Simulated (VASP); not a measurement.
Method: PBE GGA, VASP's PBE PAW potentials (set 64) (plane waves; VASP).

A VASP calculation is set up with these files.

File POSCAR:
```
KI
1.0
  0.0000000000   3.5930911977   3.5930911977
  3.5930911977   0.0000000000   3.5930911977
  3.5930911977   3.5930911977   0.0000000000
K I
1 1
Cart
  0.0000000000   0.0000000000   0.0000000000
  3.5930911977   3.5930911977   3.5930911977
```

### KPOINTS
```
Regular mesh
0
G
6 6 6
```

**INCAR**
```
EDIFF  =  1E-7
IBRION  =  2   # conjugate gradients
PSTRESS  =  300   # kbar
LMAXMIX  =  4
ISIF  =  3
ISMEAR  =  0   # Gaussian
SIGMA  =  0.05   # width (eV)
SYSTEM  =  KI
LASPH  =  .TRUE.   # aspherical one-centre terms
LWAVE  =  .FALSE.
GGA  =  PE
PREC  =  Accurate
EDIFFG  =  -0.01   # ionic stop
ALGO  =  Normal   # blocked Davidson
LREAL  =  .FALSE.   # projection in real space or not
NELM  =  100   # most electronic steps
ENCUT  =  480
LCHARG  =  .FALSE.
NSW  =  40   # most ionic steps
```

POTCAR, in this order: K_sv I (PBE.64 set). Program: vasp_std.

Output

### OSZICAR
```
...
DAV:   1    -0.337808693180E+01    0.33870E-02   -0.26432E-04   460   0.182E-01    0.199E-02
DAV:   2    -0.337807885587E+01    0.80759E-05   -0.20071E-05   476   0.502E-02    0.117E-02
DAV:   3    -0.337807594114E+01    0.29147E-05   -0.91021E-06   648   0.281E-02    0.933E-03
DAV:   4    -0.337807654486E+01   -0.60373E-06   -0.25194E-07   444   0.689E-03    0.298E-03
DAV:   5    -0.337807682056E+01   -0.27569E-06   -0.35744E-07   540   0.422E-03    0.948E-04
DAV:   6    -0.337807691531E+01   -0.94755E-07   -0.13229E-08   220   0.712E-04
   8 F= 0.59379735E+01 E0= 0.59379735E+01  d E =-.856939E-04
       N       E                     dE             d eps       ncg     rms          rms(c)
DAV:   1    -0.337805561647E+01    0.21204E-04   -0.12951E-08   204   0.127E-03    0.133E-04
DAV:   2    -0.337805561403E+01    0.24354E-08   -0.97993E-10   204   0.472E-04
   9 F= 0.59379731E+01 E0= 0.59379731E+01  d E =-.403308E-06
       N       E                     dE             d eps       ncg     rms          rms(c)
DAV:   1    -0.337799164788E+01    0.63969E-04   -0.83611E-08   204   0.336E-03    0.388E-04
DAV:   2    -0.337799163892E+01    0.89624E-08   -0.83568E-09   200   0.135E-03
  10 F= 0.59379720E+01 E0= 0.59379720E+01  d E =-.154177E-05
       N       E                     dE             d eps       ncg     rms          rms(c)
DAV:   1    -0.337786371309E+01    0.12793E-03   -0.35106E-07   332   0.654E-03    0.806E-04
DAV:   2    -0.337786368397E+01    0.29116E-07   -0.28047E-08   204   0.203E-03
  11 F= 0.59379697E+01 E0= 0.59379697E+01  d E =-.381305E-05
       N       E                     dE             d eps       ncg     rms          rms(c)
DAV:   1    -0.337760784085E+01    0.25587E-03   -0.12763E-06   472   0.128E-02    0.146E-03
DAV:   2    -0.337760776662E+01    0.74227E-07   -0.93591E-08   204   0.369E-03
  12 F= 0.59379652E+01 E0= 0.59379652E+01  d E =-.834452E-05
       N       E                     dE             d eps       ncg     rms          rms(c)
DAV:   1    -0.337709613021E+01    0.51171E-03   -0.51513E-06   464   0.258E-02    0.290E-03
DAV:   2    -0.337709588806E+01    0.24216E-06   -0.41382E-07   408   0.738E-03    0.195E-03
DAV:   3    -0.337709582513E+01    0.62924E-07   -0.16540E-07   264   0.423E-03
  13 F= 0.59379563E+01 E0= 0.59379563E+01  d E =-.172861E-04
       N       E                     dE             d eps       ncg     rms          rms(c)
DAV:   1    -0.337607285812E+01    0.10230E-02   -0.23767E-05   436   0.560E-02    0.607E-03
DAV:   2    -0.337607199109E+01    0.86703E-06   -0.16271E-06   480   0.147E-02    0.339E-03
DAV:   3    -0.337607171793E+01    0.27316E-06   -0.84979E-07   648   0.851E-03    0.281E-03
DAV:   4    -0.337607188332E+01   -0.16539E-06   -0.26324E-08   228   0.210E-03    0.801E-04
DAV:   5    -0.337607196910E+01   -0.85776E-07   -0.27719E-08   204   0.155E-03
  14 F= 0.59379384E+01 E0= 0.59379384E+01  d E =-.351380E-04
       N       E                     dE             d eps       ncg     rms          rms(c)
DAV:   1    -0.337402647889E+01    0.20454E-02   -0.95725E-05   456   0.110E-01    0.119E-02
DAV:   2    -0.337402345067E+01    0.30282E-05   -0.71948E-06   468   0.301E-02    0.704E-03
DAV:   3    -0.337402236746E+01    0.10832E-05   -0.32910E-06   644   0.169E-02    0.562E-03
DAV:   4    -0.337402270064E+01   -0.33318E-06   -0.83902E-08   336   0.414E-03    0.167E-03
DAV:   5    -0.337402285245E+01   -0.15180E-06   -0.94881E-08   260   0.290E-03    0.616E-04
DAV:   6    -0.337402291204E+01   -0.59593E-07   -0.34692E-08   204   0.127E-03
  15 F= 0.59379043E+01 E0= 0.59379043E+01  d E =-.692637E-04
       N       E                     dE             d eps       ncg     rms          rms(c)
DAV:   1    -0.336993476080E+01    0.40881E-02   -0.38199E-04   468   0.219E-01    0.239E-02
DAV:   2    -0.336992323362E+01    0.11527E-04   -0.28916E-05   472   0.602E-02    0.141E-02
DAV:   3    -0.336991906990E+01    0.41637E-05   -0.13159E-05   652   0.337E-02    0.112E-02
DAV:   4    -0.336991982747E+01   -0.75756E-06   -0.37653E-07   476   0.831E-03    0.375E-03
DAV:   5    -0.336992017418E+01   -0.34671E-06   -0.49862E-07   588   0.470E-03    0.103E-03
DAV:   6    -0.336992026948E+01   -0.95303E-07   -0.63384E-09   208   0.766E-04
  16 F= 0.59378415E+01 E0= 0.59378415E+01  d E =-.132055E-03
       N       E                     dE             d eps       ncg     rms          rms(c)
DAV:   1    -0.336175614147E+01    0.81640E-02   -0.15400E-03   472   0.438E-01    0.482E-02
DAV:   2    -0.336171076804E+01    0.45373E-04   -0.11848E-04   476   0.122E-01    0.284E-02
DAV:   3    -0.336169421311E+01    0.16555E-04   -0.53106E-05   652   0.679E-02    0.225E-02
DAV:   4    -0.336169609158E+01   -0.18785E-05   -0.15286E-06   484   0.168E-02    0.751E-03
DAV:   5    -0.336169674661E+01   -0.65503E-06   -0.19789E-06   632   0.936E-03    0.206E-03
DAV:   6    -0.336169695132E+01   -0.20471E-06   -0.23168E-08   272   0.148E-03    0.738E-04
DAV:   7    -0.336169701914E+01   -0.67816E-07   -0.77865E-09   204   0.728E-04
  17 F= 0.59377376E+01 E0= 0.59377376E+01  d E =-.235945E-03
       N       E                     dE             d eps       ncg     rms          rms(c)
DAV:   1    -0.334541602563E+01    0.16281E-01   -0.61609E-03   472   0.877E-01    0.963E-02
DAV:   2    -0.334523662627E+01    0.17940E-03   -0.47463E-04   476   0.244E-01    0.569E-02
DAV:   3    -0.334517112549E+01    0.65501E-04   -0.21359E-04   652   0.136E-01    0.450E-02
DAV:   4    -0.334517635999E+01   -0.52345E-05   -0.62080E-06   484   0.339E-02    0.150E-02
DAV:   5    -0.334517754566E+01   -0.11857E-05   -0.78335E-06   632   0.187E-02    0.414E-03
DAV:   6    -0.334517800854E+01   -0.46288E-06   -0.10021E-07   384   0.298E-03    0.148E-03
DAV:   7    -0.334517814499E+01   -0.13646E-06   -0.28140E-08   228   0.137E-03    0.282E-04
DAV:   8    -0.334517812000E+01    0.24999E-07   -0.80130E-09   204   0.746E-04
  18 F= 0.59376171E+01 E0= 0.59376171E+01  d E =-.356424E-03
       N       E                     dE             d eps       ncg     rms          rms(c)
DAV:   1    -0.331280621395E+01    0.32372E-01   -0.24699E-02   476   0.176E+00    0.193E-01
DAV:   2    -0.331209122135E+01    0.71499E-03   -0.19015E-03   472   0.488E-01    0.114E-01
DAV:   3    -0.331183021758E+01    0.26100E-03   -0.86423E-04   652   0.274E-01    0.900E-02
DAV:   4    -0.331184666191E+01   -0.16444E-04   -0.25534E-05   468   0.692E-02    0.297E-02
DAV:   5    -0.331184852336E+01   -0.18614E-05   -0.30724E-05   636   0.372E-02    0.834E-03
DAV:   6    -0.331184967064E+01   -0.11473E-05   -0.48907E-07   484   0.610E-03    0.306E-03
DAV:   7    -0.331184994168E+01   -0.27104E-06   -0.78455E-08   348   0.229E-03    0.553E-04
DAV:   8    -0.331184990319E+01    0.38487E-07   -0.14251E-08   204   0.110E-03
  19 F= 0.59377261E+01 E0= 0.59377261E+01  d E =-.247394E-03
       N       E                     dE             d eps       ncg     rms          rms(c)
DAV:   1    -0.333705055184E+01   -0.25201E-01   -0.13471E-02   476   0.130E+00    0.143E-01
DAV:   2    -0.333666703073E+01    0.38352E-03   -0.10437E-03   472   0.361E-01    0.850E-02
DAV:   3    -0.333652581500E+01    0.14122E-03   -0.45788E-04   648   0.200E-01    0.671E-02
DAV:   4    -0.333652871806E+01   -0.29031E-05   -0.12924E-05   472   0.483E-02    0.228E-02
DAV:   5    -0.333652601833E+01    0.26997E-05   -0.18112E-05   636   0.281E-02    0.608E-03
DAV:   6    -0.333652569630E+01    0.32203E-06   -0.23450E-07   440   0.432E-03    0.238E-03
DAV:   7    -0.333652549121E+01    0.20509E-06   -0.37324E-08   280   0.158E-03    0.374E-04
DAV:   8    -0.333652552283E+01   -0.31621E-07   -0.99082E-09   204   0.855E-04
  20 F= 0.59376004E+01 E0= 0.59376004E+01  d E =-.373113E-03
```

### OUTCAR
```
------------------------ aborting loop because EDIFF is reached ----------------------------------------
  FORCE on cell =-STRESS in cart. coord.  units (eV):
  Direction    XX          YY          ZZ          XY          YZ          ZX
  --------------------------------------------------------------------------------------
  Total        9.2738664      9.2738664      9.2738664     -0.0000000      0.0000000     -0.0000000
  in kB      299.9916048    299.9916048    299.9916048     -0.0000000      0.0000000     -0.0000000
  external PRESSURE =      -0.0083952 kB  Pullay stress =     300.0000000 kB
  volume of cell :       49.53
      direct lattice vectors                 reciprocal lattice vectors
     0.000000000  2.914813511  2.914813511    -0.171537561  0.171537561  0.171537561
     2.914813511  0.000000000  2.914813511     0.171537561 -0.171537561  0.171537561
     2.914813511  2.914813511 -0.000000000     0.171537561  0.171537561 -0.171537561
  FREE ENERGIE OF THE ION-ELECTRON SYSTEM (eV)
  ---------------------------------------------------
  free  energy   TOTEN  =        -3.3365255228 eV

  energy  without entropy=       -3.3365255228  energy(sigma->0) =       -3.33652552
  enthalpy is  TOTEN    =         5.9376004254 eV   P V=        9.2741259483

 reached required accuracy - stopping structural energy minimisation
```
(Selected blocks of OUTCAR.)

### CONTCAR
```
KI
   1.00000000000000
     0.0000000000000000    2.9148135105168040    2.9148135105168040
     2.9148135105168040    0.0000000000000000    2.9148135105168040
     2.9148135105168040    2.9148135105168040   -0.0000000000000000
  K               I
     1     1
Direct
     0.0000000000000000    0.0000000000000000    0.0000000000000000
     0.5000000000000000    0.5000000000000000    0.5000000000000000
```

**OUTCAR**
```
 val. band max:        4.1250830432   @ k =   0.0000   0.0000   0.0000

 cond. band min:       7.1136319131   @ k =   0.5000   0.5000   0.0000


 Fermi energy:         4.4327327082

 k-point     1 :       0.0000    0.0000    0.0000
  band No.  band energies     occupation
      1     -24.1681      2.00000
      2      -7.9562      2.00000
      3      -7.7620      2.00000
      4      -7.7620      2.00000
      5      -7.7620      2.00000
      6       4.1251      2.00000
      7       4.1251      2.00000
      8       4.1251      2.00000
      9       9.5508      0.00000
     10       9.5508      0.00000
     11       9.5508      0.00000
     12      10.1245      0.00000

 k-point     2 :       0.1667    0.0000    0.0000
  band No.  band energies     occupation
      1     -24.1558      2.00000
      2      -8.6744      2.00000
      3      -7.7613      2.00000
      4      -7.7613      2.00000
      5      -6.9005      2.00000
      6       3.0467      2.00000
      7       3.7123      2.00000
      8       3.7123      2.00000
      9       9.4096      0.00000
     10      10.0536      0.00000
     11      10.0536      0.00000
     12      11.4274      0.00000

 k-point     3 :       0.3333    0.0000    0.0000
  band No.  band energies     occupation
      1     -24.1310      2.00000
      2      -9.2097      2.00000
      3      -7.7594      2.00000
      4      -7.7594      2.00000
      5      -6.0282      2.00000
      6       1.4594      2.00000
      7       3.0595      2.00000
      8       3.0595      2.00000
      9       9.5228      0.00000
     10      11.3412      0.00000
     11      11.3412      0.00000
     12      13.0216      0.00000

 k-point     4 :       0.5000    0.0000    0.0000
  band No.  band energies     occupation
      1     -24.1186      2.00000
      2      -9.3973      2.00000
      3      -7.7583      2.00000
      4      -7.7583      2.00000
      5      -5.6345      2.00000
      6       0.7732      2.00000
...
```

Energy and stress use the plane-wave basis of the starting cell. Unless said otherwise, spin-orbit coupling is left out, though it shifts the bands of the heavy elements here.

The compound is KI in the rock salt structure. This run relaxes it under an external pressure of 30 GPa. Real KI changes to the CsCl structure at far lower pressure, so rock salt is a hypothetical phase here. Symmetry was kept, so distortions that lower it aren't found.
